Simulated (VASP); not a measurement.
Here is the system:

```xyz
64
Lattice="10.9371 0.0000 0.0000 0.0000 10.9371 0.0000 0.0000 0.0000 10.9371" Properties=species:S:1:pos:R:3 pbc="T T T"
Si     5.4685     0.0000     0.0000
Si     6.8357     1.3671     1.3671
Si     8.2028     2.7343     0.0000
Si     9.5699     4.1014     1.3671
Si     8.2028     0.0000     2.7343
Si     9.5699     1.3671     4.1014
Si     0.0000     0.0000     0.0000
Si     1.3671     1.3671     1.3671
Si     2.7343     2.7343     0.0000
Si     4.1014     4.1014     1.3671
Si     5.4685     5.4685     0.0000
Si     6.8357     6.8357     1.3671
Si     8.2028     8.2028     0.0000
Si     9.5699     9.5699     1.3671
Si     2.7343     0.0000     2.7343
Si     4.1014     1.3671     4.1014
Si     5.4685     2.7343     2.7343
Si     6.7872     4.0651     4.1160
Si     8.2028     5.4685     2.7343
Si     9.5699     6.8357     4.1014
Si     5.4685     0.0000     5.4685
Si     6.8357     1.3671     6.8357
Si     8.2028     2.7343     5.4685
Si     9.5699     4.1014     6.8357
Si     8.2028     0.0000     8.2028
Si     9.5699     1.3671     9.5699
Si     0.0000     5.4685     0.0000
Si     1.3671     6.8357     1.3671
Si     2.7343     8.2028     0.0000
Si     4.1014     9.5699     1.3671
Si     0.0000     2.7343     2.7343
Si     1.3671     4.1014     4.1014
Si     2.7343     5.4685     2.7343
Si     4.0546     6.8053     4.0775
Si     5.4685     8.2028     2.7343
Si     6.8357     9.5699     4.1014
Si     0.0000     0.0000     5.4685
Si     1.3671     1.3671     6.8357
Si     2.7343     2.7343     5.4685
Si     4.1371     4.0521     6.7979
Si     6.8644     6.8057     6.8299
Si     8.2028     8.2028     5.4685
Si     9.5699     9.5699     6.8357
Si     2.7343     0.0000     8.2028
Si     4.1014     1.3671     9.5699
Si     5.4685     2.7343     8.2028
Si     6.8357     4.1014     9.5699
Si     8.2028     5.4685     8.2028
Si     9.5699     6.8357     9.5699
Si     0.0000     8.2028     2.7343
Si     1.3671     9.5699     4.1014
Si     0.0000     5.4685     5.4685
Si     1.3671     6.8357     6.8357
Si     2.7343     8.2028     5.4685
Si     4.1014     9.5699     6.8357
Si     0.0000     2.7343     8.2028
Si     1.3671     4.1014     9.5699
Si     2.7343     5.4685     8.2028
Si     4.1014     6.8357     9.5699
Si     5.4685     8.2028     8.2028
Si     6.8357     9.5699     9.5699
Si     0.0000     8.2028     8.2028
Si     1.3671     9.5699     9.5699
P      5.4475     5.4726     5.4297
```
Cell charge -2.

Level of theory: PBE GGA, VASP's PBE PAW potentials (set 64) (plane waves; VASP). Run with PREC = Normal, LREAL = Auto, ISYM = 0, NELECT = 259.0, EDIFF = 1E-5, 400 eV cut-off, 1×1×1 Γ-centred mesh, Gaussian smearing of 0.050 eV, potentials Si P. Starting moments (MAGMOM): 64*0.0156. The cell's moment is fixed (NUPDOWN = 1).

The cell is charged, with a uniform compensating background. The supercell is sampled at Γ alone, which is coarse: total energies, pressure and levels can be off, energies of defects by several tenths of an eV.

Q: The ions are relaxed. Which structure does the run end with?

A: 
```xyz
64
Lattice="10.9371 0.0000 0.0000 0.0000 10.9371 0.0000 0.0000 0.0000 10.9371" Properties=species:S:1:pos:R:3 pbc="T T T"
Si     5.4659    10.9324    10.9291
Si     6.8407     1.3806     1.3825
Si     8.2026     2.7378     0.0027
Si     9.5528     4.0961     1.3827
Si     8.2009     0.0017     2.7404
Si     9.5495     1.3817     4.0955
Si    10.9339    10.9344    10.9326
Si     1.3732     1.3738     1.3733
Si     2.7393     2.7377    10.9219
Si     4.0933     4.0922     1.3711
Si     5.4652     5.4659    10.9297
Si     6.8420     6.8407     1.3757
Si     8.2023     8.2007    10.9275
Si     9.5623     9.5626     1.3739
Si     2.7377    10.9222     2.7385
Si     4.0923     1.3688     4.0921
Si     5.4563     2.7399     2.7446
Si     6.8527     4.0786     4.0811
Si     8.1967     5.4682     2.7478
Si     9.5604     6.8409     4.0935
Si     5.4651    10.9311     5.4635
Si     6.8436     1.3706     6.8432
Si     8.1980     2.7422     5.4700
Si     9.5631     4.0928     6.8428
Si     8.2043    10.9245     8.2046
Si     9.5631     1.3740     9.5628
Si    10.9321     5.4663    10.9289
Si     1.3823     6.8404     1.3801
Si     2.7399     8.2000    10.9364
Si     4.0971     9.5501     1.3806
Si    10.9232     2.7371     2.7410
Si     1.3716     4.0916     4.0936
Si     2.7413     5.4563     2.7428
Si     4.0755     6.8553     4.0771
Si     5.4692     8.1955     2.7461
Si     6.8421     9.5592     4.0942
Si    10.9313    10.9346     5.4646
Si     1.3849     1.3812     6.8405
Si     2.7451     2.7413     5.4553
Si     4.0842     4.0790     6.8523
Si     6.8550     6.8515     6.8522
Si     8.1991     8.1960     5.4580
Si     9.5549     9.5503     6.8401
Si     2.7405     0.0011     8.2026
Si     4.0957     1.3813     9.5507
Si     5.4717     2.7407     8.2003
Si     6.8432     4.0931     9.5624
Si     8.1988     5.4593     8.1995
Si     9.5514     6.8408     9.5520
Si     0.0016     8.1998     2.7391
Si     1.3795     9.5516     4.0960
Si    10.9322     5.4656     5.4635
Si     1.3764     6.8402     6.8426
Si     2.7423     8.1979     5.4682
Si     4.0947     9.5589     6.8418
Si     0.0047     2.7371     8.2031
Si     1.3835     4.0965     9.5506
Si     2.7486     5.4677     8.1970
Si     4.0948     6.8407     9.5595
Si     5.4610     8.1934     8.1976
Si     6.8399     9.5493     9.5520
Si    10.9294     8.1998     8.2042
Si     1.3745     9.5625     9.5628
P      5.4585     5.4632     5.4535
```
Cell charge -2. The cell ends with 1.00 μB, on the first 30 sites 0.00 0.01 0.00 0.00 0.00 0.00 0.00 0.01 0.00 0.00 0.00 0.01 0.00 0.00 0.00 0.00 0.00 0.00 0.00 0.00 0.00 0.01 0.00 0.00 0.00 0.00 0.00 0.01 0.00 0.00 μB.

Q: How much energy does the relaxation gain?

A: The energy (σ→0) changes by -3.1 meV/atom, in 10 ionic steps.

The cell is a supercell with a defect, built from Si (diamond): P_Si, charge -2. Phosphorus is a shallow donor in silicon, so this charge is a hypothetical one: the extra electrons fill conduction-band states of the supercell, not a deep level of the defect.
